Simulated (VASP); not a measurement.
# Ba2SbCl2O4 (a cell with a defect) in VASP: further runs

One crystal, Ba2SbCl2O4 (a cell with a defect), is run at these levels: PBE; tasks: single point.

All numbers are computed with VASP 6.6.1; they aren't measurements. Logs are shortened: lines on timing, memory, paths and dates and some standing lists are left out, and cuts for length are marked.

## Step 1: The structure

The cell holds a defect, 9 atoms: a = 5.845 Å, b = 6.807 Å, c = 5.681 Å, α = 89.37°, β = 92.04°, γ = 64.76°.

The cell was built by a generator and needn't be a form met in nature.

## Step 2: Single point, PBE

Contents of INCAR:

```
ALGO = Fast ; EDIFF = 1E-6
ENCUT = 520 ; GGA = PE
ISIF = 2 ; ISMEAR = 1
LASPH = True ; LCHARG = False
LREAL = False ; LWAVE = False
NBANDS = 42 ; NELM = 100
PREC = Accurate ; SIGMA = 0.15
```

Contents of KPOINTS:

```
k-points
0
Gamma
  3 3 3
```

Contents of POSCAR:

```
Ba2SbCl2O4
1.0
    5.8444760000      0.0083780000      0.1057310000
    2.9130760000     -6.1523880000     -0.0394880000
   -0.0996760000     -0.0796120000     -5.6796100000
Ba O Cl Sb
2 4 2 1
Direct
    0.8654695332      0.2829009481      0.7686090711
    0.1295929687      0.7401217387      0.2551955270
    0.2576740207      1.0255028195      0.0145399203
    0.6897535825      1.0411967448      0.4783248425
    0.7111684283      0.0193257375      0.0511572827
    0.2269405178      1.0306472492      0.4441106783
    0.2643745200      0.4919374127      0.7188752322
    0.8113868024      0.4636982467      0.2458959720
    0.4307986605      0.1121510365      0.2437891251
```

Potentials or basis: VASP PAW PBE potentials, release 64 (Ba_sv, O, Cl, Sb).

On the command line:

```
cat potpaw_PBE.64/Ba_sv/POTCAR potpaw_PBE.64/O/POTCAR potpaw_PBE.64/Cl/POTCAR potpaw_PBE.64/Sb/POTCAR > POTCAR
mpirun -np 1 vasp_std > vasp.out
```

OUTCAR:

```text
EDIFF = 1E-6
   ENCUT = 520
   GGA = PE
   ISIF = 2
   ISMEAR = 1
   LASPH = True
   LREAL = False
   NELM = 100
   PREC = Accurate

 ion  position               nearest neighbor table
   1  0.865  0.283  0.769-   3 2.56   4 2.80   5 2.83   6 2.84   8 2.96   8 3.16   7 3.18   7 3.23
                             9 3.95   9 4.25   2 4.28   2 4.50
   2  0.130  0.740  0.255-   6 2.52   5 2.59   3 2.73   4 2.87   7 3.01   8 3.16   7 3.45   8 3.61
                             9 3.65   9 3.78   9 3.87   1 4.28   1 4.50
   3  0.258  0.026  0.015-   9 1.87   1 2.56   2 2.73
   4  0.690  0.041  0.478-   9 1.88   1 2.80   2 2.87
   5  0.711  0.019  0.051-   9 1.88   2 2.59   1 2.83
   6  0.227  0.031  0.444-   9 1.92   2 2.52   1 2.84
   7  0.264  0.492  0.719-   2 3.01   1 3.18   1 3.23   2 3.45
   8  0.811  0.464  0.246-   1 2.96   1 3.16   2 3.16   2 3.61
   9  0.431  0.112  0.244-   3 1.87   4 1.88   5 1.88   6 1.92   2 3.65   2 3.78   2 3.87   1 3.95
                             1 4.25

  LATTYP: Found a triclinic cell.
 ALAT       =     6.8241653134
 B/A-ratio  =     0.9975298370
 C/A-ratio  =     0.8324889818
 COS(alpha) =     0.0109565040
 COS(beta)  =     0.0414628807
 COS(gamma) =     0.6322306077

  Lattice vectors:

 A1 = (   2.9314000000,   6.1607660000,   0.1452190000)
 A2 = (  -2.9130760000,   6.1523880000,   0.0394880000)
 A3 = (   0.0996760000,   0.0796120000,   5.6796100000)

Analysis of symmetry for initial positions (statically):
=====================================================================
 Subroutine PRICEL returns:
 Original cell was already a primitive cell.

 Routine SETGRP: Setting up the symmetry group for a
 triclinic supercell.

 Subroutine GETGRP returns: Found  1 space group operations
 (whereof  1 operations were pure point group operations)
 out of a pool of  2 trial point group operations.

The static configuration has the point symmetry C_1 .

Analysis of symmetry for dynamics (positions and initial velocities):
=====================================================================
 Subroutine PRICEL returns:
 Original cell was already a primitive cell.

 Routine SETGRP: Setting up the symmetry group for a
 triclinic supercell.

 Subroutine GETGRP returns: Found  1 space group operations
 (whereof  1 operations were pure point group operations)
 out of a pool of  2 trial point group operations.

The dynamic configuration has the point symmetry C_1 .

 Subroutine INISYM returns: Found  1 space group operations
 (whereof  1 operations are pure point group operations),
 and found     1 'primitive' translations

----------------------------------------------------------------------------------------

                                     Primitive cell

  volume of cell :     204.2554

  direct lattice vectors                    reciprocal lattice vectors
     5.844476000  0.008378000  0.105731000     0.171060450  0.081021464 -0.004137767
     2.913076000 -6.152388000 -0.039488000     0.000191752 -0.162462316  0.002273895
    -0.099676000 -0.079612000 -5.679610000     0.003183109  0.002637821 -0.176161265

  length of vectors
     5.845438303  6.807308513  5.681042433     0.189323206  0.162478342  0.176209766

  position of ions in fractional coordinates (direct lattice)
     0.865469533  0.282900948  0.768609071
     0.129592969  0.740121739  0.255195527
     0.257674021  0.025502819  0.014539920
     0.689753583  0.041196745  0.478324843
     0.711168428  0.019325737  0.051157283
     0.226940518  0.030647249  0.444110678
     0.264374520  0.491937413  0.718875232
     0.811386802  0.463698247  0.245895972
     0.430798661  0.112151037  0.243789125

  ion indices of the primitive-cell ions
   primitive index   ion index
                 1           1
                 2           2
                 3           3
                 4           4
                 5           5
                 6           6
                 7           7
                 8           8
                 9           9

----------------------------------------------------------------------------------------

 KPOINTS: k-points

Automatic generation of k-mesh.
 Grid dimensions read from file:
 generate k-points for:    3    3    3

 Generating k-lattice:

  Cartesian coordinates                     Fractional coordinates (reciprocal lattice)
     0.057020150  0.027007155 -0.001379256     0.333333333 -0.000000000  0.000000000
     0.000063917 -0.054154105  0.000757965    -0.000000000  0.333333333 -0.000000000
     0.001061036  0.000879274 -0.058720422    -0.000000000  0.000000000  0.333333333

  Length of vectors
     0.063107735  0.054159447  0.058736589

  Shift w.r.t. Gamma in fractional coordinates (k-lattice)
     0.000000000  0.000000000  0.000000000

 Subroutine IBZKPT returns following result:
 ===========================================

 Found     14 irreducible k-points:

 Following reciprocal coordinates:
            Coordinates               Weight
  0.000000  0.000000  0.000000      1.000000
  0.333333 -0.000000  0.000000      2.000000
  0.000000  0.333333 -0.000000      2.000000
  0.333333  0.333333 -0.000000      2.000000
 -0.333333  0.333333  0.000000      2.000000
  0.000000 -0.000000  0.333333      2.000000
  0.333333 -0.000000  0.333333      2.000000
 -0.333333  0.000000  0.333333      2.000000
  0.000000  0.333333  0.333333      2.000000
  0.333333  0.333333  0.333333      2.000000
 -0.333333  0.333333  0.333333      2.000000
  0.000000 -0.333333  0.333333      2.000000
  0.333333 -0.333333  0.333333      2.000000
 -0.333333 -0.333333  0.333333      2.000000
   k-points           NKPTS =     14   k-points in BZ     NKDIM =     14   number of bands    NBANDS=     42
   number of dos      NEDOS =    301   number of ions     NIONS =      9
   total plane-waves  NPLWV = 108864
   dimension x,y,z NGX =    48 NGY =   54 NGZ =   42
   dimension x,y,z NGXF=    96 NGYF=  108 NGZF=   84
   ions per type =               2   4   2   1
   NGX,Y,Z   is equivalent  to a cutoff of  13.65, 13.19, 12.29 a.u.
   NGXF,Y,Z  is equivalent  to a cutoff of  27.30, 26.38, 24.58 a.u.
 SYSTEM =  unknown system
   PREC   = accura    normal or accurate (medium, high low for compatibility)
   ISTART =      0    job   : 0-new  1-cont  2-samecut
   ICHARG =      2    charge: 1-file 2-atom 10-const
   ISPIN  =      1    spin polarized calculation?
   LNONCOLLINEAR =      F non collinear calculations
   LSORBIT =      F    spin-orbit coupling
   LASPH  =      T    aspherical Exc in radial PAW
   ENCUT  =  520.0 eV  38.22 Ry    6.18 a.u.  10.87 12.66 10.56*2*pi/ulx,y,z
   NELM   =    100;   NELMIN=  2; NELMDL= -5     # of ELM steps
   EDIFF  = 0.1E-05   stopping-criterion for ELM
   LREAL  =      F    real-space projection
   EDIFFG = 0.1E-04   stopping-criterion for IOM
   NSW    =      0    number of steps for IOM
   IBRION =     -1    ionic relax: 0-MD 1-quasi-New 2-CG
   NFREE  =      0    steps in history (QN), initial steepest desc. (CG)
   ISIF   =      2    stress and relaxation
   ISYM   =      2    0-nonsym 1-usesym 2-fastsym
   POTIM  = 0.5000    time-step for ionic-motion
   TEBEG  =    0.0;   TEEND  =   0.0 temperature during run
   PSTRESS=    0.0 pullay stress
   NELECT =      63.0000    total number of electrons
   NUPDOWN=      -1.0000    fix difference up-down
   EMIN   =  10.00;   EMAX   =-10.00  energy-range for DOS
   EFERMI =   0.00;   METHOD = LEGACY
   ISMEAR =     1;   SIGMA  =   0.15  broadening in eV -4-tet -1-fermi 0-gaus
   EFERMI_NEDOS =   21; number of points for ismear=-14 and -15
   IALGO  =     68    algorithm
   IMIX   =      4    mixing-type and parameters
     AMIX     =   0.40;   BMIX     =  1.00
     AMIX_MAG =   1.60;   BMIX_MAG =  1.00
  volume/ion in A,a.u.               =      22.70       153.15
  Fermi-wavevector in a.u.,A,eV,Ry     =   1.106107  2.090239 16.646358  1.223473
  Thomas-Fermi vector in A             =   2.242603
   LORBIT       =      0    0 simple, 1 ext, 2 COOP (PROOUT), +10 PAW based schemes
   GGA     = PE    functional components
   LHFCALC =     F    Hartree Fock is set to
   AEXX    =    0.0000 exact exchange contribution
   IVDW    =     0    specifies the selected vdW correction
   LEPSILON=     F    determine dielectric tensor
   LRPA    =     F    only Hartree local field effects (RPA)
 non-spin polarized calculation
 RMM-DIIS sequential band-by-band and
 Methfessel and Paxton  Order N= 1 SIGMA  =   0.15
  energy-cutoff  :      520.00
  volume of cell :      204.26
 maximum number of plane-waves:      5524
 NGX is ok and might be reduce to    48
   NGX = 21   NGY = 25   NGZ = 21

 number of electron      63.0000001 magnetization

 Free energy of the ion-electron system (eV)
  ---------------------------------------------------
  ext. energy  EPLUGINS =         0.00000000
  ---------------------------------------------------
  free energy    TOTEN  =       -45.74687402 eV

  energy without entropy =      -45.74762846  energy(sigma->0) =      -45.74712550

 E-fermi :   1.1280     XC(G=0):  -8.6323

 val. band max:        1.0149125838   @ k =  -0.3333   0.3333   0.3333
 cond. band min:       1.1577356757   @ k =   0.0000   0.3333   0.3333
 fundamental gap:      0.1428230919
 Fermi energy:         1.1280145314

 k-point     1 :       0.0000    0.0000    0.0000
  band No.  band energies     occupation
      1     -24.4474      2.00000
      2     -24.1218      2.00000
      3     -17.1185      2.00000
      4     -16.0530      2.00000
      5     -15.6295      2.00000
      6     -14.6487      2.00000
[... 34 lines left out ...]
     41       8.4258      0.00000
     42       8.6273      0.00000
[... 544 lines left out ...]
      2     -24.1200      2.00000
      3     -17.0986      2.00000
      4     -16.0587      2.00000
      5     -15.5998      2.00000
      6     -14.7979      2.00000
[... 34 lines left out ...]
     41       8.2192      0.00000
     42       8.5836      0.00000

------------------------ aborting loop because EDIFF is reached ----------------------------------------

  FORCE on cell =-STRESS in cart. coord.  units (eV):
  Direction    XX          YY          ZZ          XY          YZ          ZX
  --------------------------------------------------------------------------------------
  -------------------------------------------------------------------------------------
  Total        6.4636144      4.7553566      9.7676813     -0.2558420     -0.4559881     -2.4081063
  in kB       50.7005273     37.3009701     76.6175946     -2.0068219     -3.5767657    -18.8891615
  external PRESSURE =      54.8730307 kB  Pullay stress =       0.0000000 kB

 VOLUME and BASIS-vectors are now :
 -----------------------------------------------------------------------------
  energy-cutoff  :      520.00
  volume of cell :      204.26
      direct lattice vectors                 reciprocal lattice vectors
     5.844476000  0.008378000  0.105731000     0.171060450  0.081021464 -0.004137767
     2.913076000 -6.152388000 -0.039488000     0.000191752 -0.162462316  0.002273895
    -0.099676000 -0.079612000 -5.679610000     0.003183109  0.002637821 -0.176161265

 POSITION                                       TOTAL-FORCE (eV/Angst)
 -----------------------------------------------------------------------------------
      5.80572     -1.79446     -4.28506        -0.346032      0.607659      0.923097
      2.88800     -4.57275     -1.46494        -0.073161     -0.399958      0.417834
      1.57881     -0.15590     -0.05634        -1.030333      0.307477      1.474922
      4.10358     -0.28576     -2.64540         1.090157     -0.072653     -1.503952
      4.20760     -0.11701     -0.21612         1.226720     -0.211609      1.648937
      1.37136     -0.22201     -2.49959        -0.084429     -0.286346     -1.316851
      2.90653     -3.08161     -4.07440        -0.057917     -0.178273     -0.573943
      6.06841     -2.86563     -1.32911        -0.208916     -0.847437     -0.232357
      2.82020     -0.70580     -1.34351        -0.516089      1.081140     -0.837688
 -----------------------------------------------------------------------------------
    total drift:                                0.000752     -0.001530     -0.002416

  FREE ENERGIE OF THE ION-ELECTRON SYSTEM (eV)
  ---------------------------------------------------
  free  energy   TOTEN  =       -45.7468740177 eV

  energy  without entropy=      -45.7476284621  energy(sigma->0) =      -45.74712550
```

Wall time 2.6 min (1 thread of Intel Xeon 6975P-C (Granite Rapids), shared host); peak memory 0.39 GiB.

What came out:

```
Free energy            : -45.7469 eV
Pressure               : 5.5 GPa
Largest force          : 2.066 eV/Å
Band gap on the k mesh : none (metal or under the smearing width)
```

Forces on the atoms (eV/Å):
```
Ba  -0.346  0.608  0.923
Ba  -0.073 -0.400  0.418
O   -1.030  0.307  1.475
O    1.090 -0.073 -1.504
O    1.227 -0.212  1.649
O   -0.084 -0.286 -1.317
Cl  -0.058 -0.178 -0.574
Cl  -0.209 -0.847 -0.232
Sb  -0.516  1.081 -0.838
```

Stress tensor (GPa, compression positive):
```
 5.07 -0.20 -1.89
-0.20  3.73 -0.36
-1.89 -0.36  7.66
```

Caveat: the k mesh is coarse (spacing up to 0.40 Å⁻¹), so the values aren't converged; an odd number of electrons without spin polarisation forces a metal; a magnetic or distorted state may lie lower. Spin-orbit coupling is left out, which matters for the levels of Ba, Sb.

[end of part 1 of 2]
